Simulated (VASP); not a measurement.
Consider the following.

```xyz
4
Lattice="1.5994 -2.7702 0.0000 1.5994 2.7702 0.0000 0.0000 0.0000 10.2339" Properties=species:S:1:pos:R:3 pbc="T T T"
La     0.0000     0.0000     5.1170
La     0.0000     0.0000     0.0000
La     1.5994     0.9234     2.5585
La     1.5994    -0.9234     7.6754
```

These are PBEsol GGA, VASP's PBE PAW potentials (set 64) (plane waves; VASP 6.6.1) values and carry that method's errors. Numerical set-up: 500 eV cut-off, 11×11×3 Γ-centred mesh, first-order Methfessel-Paxton smearing of 0.10 eV, potentials La.

Problem. The ions, cell shape and volume at an external pressure of 20.0 GPa are relaxed. Give the cell that the relaxation ends in.

Solution. 
```xyz
4
Lattice="1.5884 -2.7512 0.0000 1.5884 2.7512 0.0000 0.0000 0.0000 10.3903" Properties=species:S:1:pos:R:3 pbc="T T T"
La     1.5884    -2.7512     5.1952
La     1.5884    -2.7512     0.0000
La     1.5884     0.9171     2.5976
La     1.5884    -0.9171     7.7928
```
Space group P6_3/mmc (194), at a tolerance of 0.03 Å.

Problem. How do energy and volume change from the first to the last step?

Solution. The energy (σ→0) changes by -6.6 meV/atom and the volume by +0.1 %, in 6 ionic steps.

```csv
step,E(σ→0) (eV),max force (eV/Å),pressure (GPa),volume (Å³)
1,-19.1553,0.000,20.35,90.68
2,-19.2419,0.000,19.56,91.33
3,-19.2727,0.000,19.30,91.57
4,-19.2275,0.000,19.62,91.18
5,-19.2203,0.000,19.66,91.12
6,-19.1819,0.000,19.99,90.81
```

The compound is La in the dhcp structure. This run relaxes it under an external pressure of 20 GPa. Symmetry was kept, so distortions that lower it aren't found.
